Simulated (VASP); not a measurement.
# KLiMg2P2 (P4mm) in VASP: single point with PBEsol

Aim: the single point of KLiMg2P2 with PBEsol.

All numbers are computed with VASP 6.6.1; they aren't measurements. Logs are shortened: lines on timing, memory, paths and dates and some standing lists are left out, and cuts for length are marked.

## Step 1: The cell of the first run

The structure is tetragonal, space group P4mm (No. 99). The conventional cell has a = 4.255 Å, b = 4.255 Å, c = 7.563 Å, α = 90.00°, β = 90.00°, γ = 90.00°. Within 4.2 Å of K (site symmetry 4mm) lie 5 P at 3.16 to 3.34 Å and 4 Mg at 3.57 Å and 4 Li at 3.92 Å. Within 4.0 Å of Li (site symmetry 4mm) lie 4 Mg at 3.05 Å and 6 P at 3.08 to 3.95 Å and 4 K at 3.92 Å. Within 3.4 Å of Mg (site symmetry 2mm) lie 4 P at 2.56 to 2.62 Å and 4 Mg at 3.01 Å and 2 Li at 3.05 Å. P (site symmetry 4mm) has 4 Mg at 2.62 Å and 4 Li at 3.08 Å and 1 K at 3.16 Å within 3.5 Å. P (site symmetry 4mm) has 4 Mg at 2.56 Å and 4 K at 3.34 Å within 3.4 Å.

## Step 2: Single point, PBEsol

INCAR

```
SYSTEM = KLiMg2P2
ALGO = Normal
EDIFF = 1E-6
ENCUT = 520
GGA = PS
ISIF = 2
ISMEAR = 0
LASPH = .TRUE.
LCHARG = .TRUE.
LELF = .TRUE.
LREAL = .FALSE.
LVHAR = .TRUE.
LWAVE = .FALSE.
NBANDS = 22
NELM = 100
PREC = Accurate
SIGMA = 0.01
```

KPOINTS

```
k-points
0
G
  6 6 4
  0 0 0
```

POSCAR

```
KLiMg2P2
1.0
    4.2546918310      0.0000000000      0.0000000000
    0.0000000000      4.2546918310      0.0000000000
    0.0000000000      0.0000000000      7.5631210240
K Li Mg P
1 1 2 2
Direct
    0.0000000000      0.5000000000      0.3663905172
    0.5000000000      0.0000000000      0.6983288946
    0.0000000000      0.0000000000      0.9875154361
    0.5000000000      0.5000000000      0.9875154361
    0.0000000000      0.5000000000      0.7843847543
    0.5000000000      0.0000000000      0.1758649618
```

Potentials or basis: VASP PAW PBE potentials, release 64 (K_sv, Li_sv, Mg, P).

Started as:

```sh
$ cat potpaw_PBE.64/K_sv/POTCAR potpaw_PBE.64/Li_sv/POTCAR potpaw_PBE.64/Mg/POTCAR potpaw_PBE.64/P/POTCAR > POTCAR
$ mpirun -np 1 vasp_std > vasp.out
```

OUTCAR:

```text
SYSTEM = KLiMg2P2
   EDIFF = 1E-6
   ENCUT = 520
   GGA = PS
   ISIF = 2
   ISMEAR = 0
   LASPH = .TRUE.
   LREAL = .FALSE.
   NELM = 100
   PREC = Accurate

 ion  position               nearest neighbor table
   1  0.000  0.500  0.366-   5 3.16   6 3.34   6 3.34   6 3.34   6 3.34   3 3.57   4 3.57   4 3.57
                             3 3.57
   2  0.500  0.000  0.698-   3 3.05   4 3.05   4 3.05   3 3.05
   3  0.000  0.000  0.988-   6 2.56   6 2.56   5 2.62   5 2.62   4 3.01   4 3.01   4 3.01   4 3.01
                             2 3.05   2 3.05   1 3.57   1 3.57
   4  0.500  0.500  0.988-   6 2.56   6 2.56   5 2.62   5 2.62   3 3.01   3 3.01   3 3.01   3 3.01
                             2 3.05   2 3.05   1 3.57   1 3.57
   5  0.000  0.500  0.784-   3 2.62   4 2.62   3 2.62   4 2.62   1 3.16
   6  0.500  0.000  0.176-   3 2.56   4 2.56   4 2.56   3 2.56   1 3.34   1 3.34   1 3.34   1 3.34

  LATTYP: Found a simple tetragonal cell.
 ALAT       =     4.2546918310
 C/A-ratio  =     1.7775954933

  Lattice vectors:

 A1 = (   4.2546918310,   0.0000000000,   0.0000000000)
 A2 = (   0.0000000000,   4.2546918310,   0.0000000000)
 A3 = (   0.0000000000,   0.0000000000,   7.5631210240)

Analysis of symmetry for initial positions (statically):
=====================================================================
 Subroutine PRICEL returns:
 Original cell was already a primitive cell.

 Routine SETGRP: Setting up the symmetry group for a
 simple tetragonal supercell.

 Subroutine GETGRP returns: Found  8 space group operations
 (whereof  4 operations were pure point group operations)
 out of a pool of 16 trial point group operations.

The static configuration has the point symmetry C_2v.
 The point group associated with its full space group is C_4v.

Analysis of symmetry for dynamics (positions and initial velocities):
=====================================================================
 Subroutine PRICEL returns:
 Original cell was already a primitive cell.

 Routine SETGRP: Setting up the symmetry group for a
 simple tetragonal supercell.

 Subroutine GETGRP returns: Found  8 space group operations
 (whereof  4 operations were pure point group operations)
 out of a pool of 16 trial point group operations.

The dynamic configuration has the point symmetry C_2v.
 The point group associated with its full space group is C_4v.

 Subroutine INISYM returns: Found  8 space group operations
 (whereof  4 operations are pure point group operations),
 and found     1 'primitive' translations

----------------------------------------------------------------------------------------

                                     Primitive cell

  volume of cell :     136.9107

  direct lattice vectors                    reciprocal lattice vectors
     4.254691831  0.000000000  0.000000000     0.235034649  0.000000000  0.000000000
     0.000000000  4.254691831  0.000000000     0.000000000  0.235034649  0.000000000
     0.000000000  0.000000000  7.563121024     0.000000000  0.000000000  0.132220547

  length of vectors
     4.254691831  4.254691831  7.563121024     0.235034649  0.235034649  0.132220547

  position of ions in fractional coordinates (direct lattice)
     0.000000000  0.500000000  0.366390517
     0.500000000  0.000000000  0.698328895
     0.000000000  0.000000000  0.987515436
     0.500000000  0.500000000  0.987515436
     0.000000000  0.500000000  0.784384754
     0.500000000  0.000000000  0.175864962

  ion indices of the primitive-cell ions
   primitive index   ion index
                 1           1
                 2           2
                 3           3
                 4           4
                 5           5
                 6           6

----------------------------------------------------------------------------------------

 KPOINTS: k-points

Automatic generation of k-mesh.
 Grid dimensions read from file:
 generate k-points for:    6    6    4

 Generating k-lattice:

  Cartesian coordinates                     Fractional coordinates (reciprocal lattice)
     0.039172441  0.000000000  0.000000000     0.166666667  0.000000000  0.000000000
     0.000000000  0.039172441  0.000000000     0.000000000  0.166666667  0.000000000
     0.000000000  0.000000000  0.033055137     0.000000000  0.000000000  0.250000000

  Length of vectors
     0.039172441  0.039172441  0.033055137

  Shift w.r.t. Gamma in fractional coordinates (k-lattice)
     0.000000000  0.000000000  0.000000000

 Subroutine IBZKPT returns following result:
 ===========================================

 Found     30 irreducible k-points:

 Following reciprocal coordinates:
            Coordinates               Weight
  0.000000  0.000000  0.000000      1.000000
  0.166667  0.000000  0.000000      4.000000
  0.333333  0.000000  0.000000      4.000000
  0.500000  0.000000  0.000000      2.000000
  0.166667  0.166667  0.000000      4.000000
  0.333333  0.166667  0.000000      8.000000
[... 16 lines left out ...]
  0.333333  0.000000  0.500000      4.000000
  0.500000  0.000000  0.500000      2.000000
 [... further k-points ...]
   k-points           NKPTS =     30   k-points in BZ     NKDIM =     30   number of bands    NBANDS=     22
   number of dos      NEDOS =    301   number of ions     NIONS =      6
   total plane-waves  NPLWV =  57344
   dimension x,y,z NGX =    32 NGY =   32 NGZ =   56
   dimension x,y,z NGXF=    64 NGYF=   64 NGZF=  112
   ions per type =               1   1   2   2
   NGX,Y,Z   is equivalent  to a cutoff of  12.50, 12.50, 12.31 a.u.
   NGXF,Y,Z  is equivalent  to a cutoff of  25.01, 25.01, 24.62 a.u.
 SYSTEM =  KLiMg2P2
   PREC   = accura    normal or accurate (medium, high low for compatibility)
   ISTART =      0    job   : 0-new  1-cont  2-samecut
   ICHARG =      2    charge: 1-file 2-atom 10-const
   ISPIN  =      1    spin polarized calculation?
   LNONCOLLINEAR =      F non collinear calculations
   LSORBIT =      F    spin-orbit coupling
   LASPH  =      T    aspherical Exc in radial PAW
   ENCUT  =  520.0 eV  38.22 Ry    6.18 a.u.   7.91  7.91 14.06*2*pi/ulx,y,z
   NELM   =    100;   NELMIN=  2; NELMDL= -5     # of ELM steps
   EDIFF  = 0.1E-05   stopping-criterion for ELM
   LREAL  =      F    real-space projection
   EDIFFG = 0.1E-04   stopping-criterion for IOM
   NSW    =      0    number of steps for IOM
   IBRION =     -1    ionic relax: 0-MD 1-quasi-New 2-CG
   NFREE  =      0    steps in history (QN), initial steepest desc. (CG)
   ISIF   =      2    stress and relaxation
   ISYM   =      2    0-nonsym 1-usesym 2-fastsym
   POTIM  = 0.5000    time-step for ionic-motion
   TEBEG  =    0.0;   TEEND  =   0.0 temperature during run
   PSTRESS=    0.0 pullay stress
   NELECT =      26.0000    total number of electrons
   NUPDOWN=      -1.0000    fix difference up-down
   EMIN   =  10.00;   EMAX   =-10.00  energy-range for DOS
   EFERMI =   0.00;   METHOD = LEGACY
   ISMEAR =     0;   SIGMA  =   0.01  broadening in eV -4-tet -1-fermi 0-gaus
   EFERMI_NEDOS =   21; number of points for ismear=-14 and -15
   IALGO  =     38    algorithm
   IMIX   =      4    mixing-type and parameters
     AMIX     =   0.40;   BMIX     =  1.00
     AMIX_MAG =   1.60;   BMIX_MAG =  1.00
  volume/ion in A,a.u.               =      22.82       153.99
  Fermi-wavevector in a.u.,A,eV,Ry     =   0.940994  1.778221 12.047547  0.885470
  Thomas-Fermi vector in A             =   2.068461
   LORBIT       =      0    0 simple, 1 ext, 2 COOP (PROOUT), +10 PAW based schemes
   GGA     = PS    functional components
   LHFCALC =     F    Hartree Fock is set to
   AEXX    =    0.0000 exact exchange contribution
   IVDW    =     0    specifies the selected vdW correction
   LEPSILON=     F    determine dielectric tensor
   LRPA    =     F    only Hartree local field effects (RPA)
 non-spin polarized calculation
 Gauss-broadening in eV      SIGMA  =   0.01
  energy-cutoff  :      520.00
  volume of cell :      136.91
 maximum number of plane-waves:      3736
 NGX is ok and might be reduce to    32
   NGX = 15   NGY = 15   NGZ = 29

 number of electron      25.9999990 magnetization

 Free energy of the ion-electron system (eV)
  ---------------------------------------------------
  ext. energy  EPLUGINS =         0.00000000
  ---------------------------------------------------
  free energy    TOTEN  =       -21.62976553 eV

  energy without entropy =      -21.62976553  energy(sigma->0) =      -21.62976553

 E-fermi :   1.9691     XC(G=0):  -8.3947

 val. band max:        1.8593985674   @ k =   0.1667   0.0000   0.5000
 cond. band min:       3.4212247703   @ k =   0.0000   0.0000   0.0000
 fundamental gap:      1.5618262030
 Fermi energy:         1.9690794934

 k-point     1 :       0.0000    0.0000    0.0000
  band No.  band energies     occupation
      1     -44.3160      2.00000
      2     -27.6900      2.00000
      3     -11.3540      2.00000
      4     -11.2402      2.00000
      5     -11.2402      2.00000
      6      -7.7596      2.00000
[... 14 lines left out ...]
     21       8.6501      0.00000
     22       9.0051      0.00000

 k-point     2 :       0.1667    0.0000    0.0000
  band No.  band energies     occupation
      1     -44.3160      2.00000
      2     -27.6886      2.00000
      3     -11.3480      2.00000
      4     -11.2756      2.00000
      5     -11.2367      2.00000
      6      -7.6241      2.00000
[... 14 lines left out ...]
     21       7.9343      0.00000
     22       8.5683      0.00000

 k-point     3 :       0.3333    0.0000    0.0000
  band No.  band energies     occupation
      1     -44.3160      2.00000
      2     -27.6857      2.00000
      3     -11.3546      2.00000
      4     -11.3257      2.00000
      5     -11.2299      2.00000
      6      -7.2721      2.00000
[... 14 lines left out ...]
     21       7.3164      0.00000
     22       8.6107      0.00000
[... 476 lines left out ...]
 k-point    23 :       0.3333    0.0000    0.5000
  band No.  band energies     occupation
      1     -44.3160      2.00000
      2     -27.6856      2.00000
      3     -11.3558      2.00000
      4     -11.3292      2.00000
      5     -11.2299      2.00000
      6      -7.2090      2.00000
[... 14 lines left out ...]
     21       8.0000      0.00000
     22       8.7083      0.00000

 k-point    24 :       0.5000    0.0000    0.5000
  band No.  band energies     occupation
      1     -44.3160      2.00000
      2     -27.6842      2.00000
      3     -11.3846      2.00000
      4     -11.3271      2.00000
      5     -11.2265      2.00000
      6      -6.9010      2.00000
[... 14 lines left out ...]
     21       8.6872      0.00000
     22       9.2950      0.00000

 [... further k-points ...]

------------------------ aborting loop because EDIFF is reached ----------------------------------------

  FORCE on cell =-STRESS in cart. coord.  units (eV):
  Direction    XX          YY          ZZ          XY          YZ          ZX
  --------------------------------------------------------------------------------------
  -------------------------------------------------------------------------------------
  Total        0.0128879      0.0128879      0.0146836      0.0000000      0.0000000      0.0000000
  in kB        0.1508193      0.1508193      0.1718325      0.0000000      0.0000000      0.0000000
  external PRESSURE =       0.1578237 kB  Pullay stress =       0.0000000 kB

 VOLUME and BASIS-vectors are now :
 -----------------------------------------------------------------------------
  energy-cutoff  :      520.00
  volume of cell :      136.91
      direct lattice vectors                 reciprocal lattice vectors
     4.254691831  0.000000000  0.000000000     0.235034649  0.000000000  0.000000000
     0.000000000  4.254691831  0.000000000     0.000000000  0.235034649  0.000000000
     0.000000000  0.000000000  7.563121024     0.000000000  0.000000000  0.132220547

 POSITION                                       TOTAL-FORCE (eV/Angst)
 -----------------------------------------------------------------------------------
      0.00000      2.12735      2.77106         0.000000      0.000000     -0.006978
      2.12735      0.00000      5.28155         0.000000      0.000000      0.009451
      0.00000      0.00000      7.46870         0.000000      0.000000      0.008579
      2.12735      2.12735      7.46870         0.000000      0.000000      0.008579
      0.00000      2.12735      5.93240         0.000000      0.000000     -0.009752
      2.12735      0.00000      1.33009         0.000000      0.000000     -0.009879
 -----------------------------------------------------------------------------------
    total drift:                                0.000000      0.000000     -0.000415

  FREE ENERGIE OF THE ION-ELECTRON SYSTEM (eV)
  ---------------------------------------------------
  free  energy   TOTEN  =       -21.6297655263 eV

  energy  without entropy=      -21.6297655263  energy(sigma->0) =      -21.62976553
```

Run time: 94 s. Hardware: 1 thread of Intel Xeon Platinum 8259CL at 2.50GHz (Skylake/Cascade Lake), shared host; peak memory 0.28 GiB.

What came out:

```yaml
Free_energy: -21.6298 eV
Largest_force: 0.010 eV/Å
Band_gap_on_the_k_mesh: 1.56 eV, indirect (least direct gap 1.59 eV)
```

Forces in eV/Å, atoms in the order of the input:
```
K    0.000  0.000 -0.007
Li   0.000  0.000  0.009
Mg   0.000  0.000  0.009
Mg   0.000  0.000  0.009
P    0.000  0.000 -0.010
P    0.000  0.000 -0.010
```

Caveat: the cutoff is under 1.25 times the usual one of these potentials, so pressure, stress and relaxed cells hold a basis-set (Pulay) error; the PAW data sets were made with another functional, which shifts forces and pressure a little.
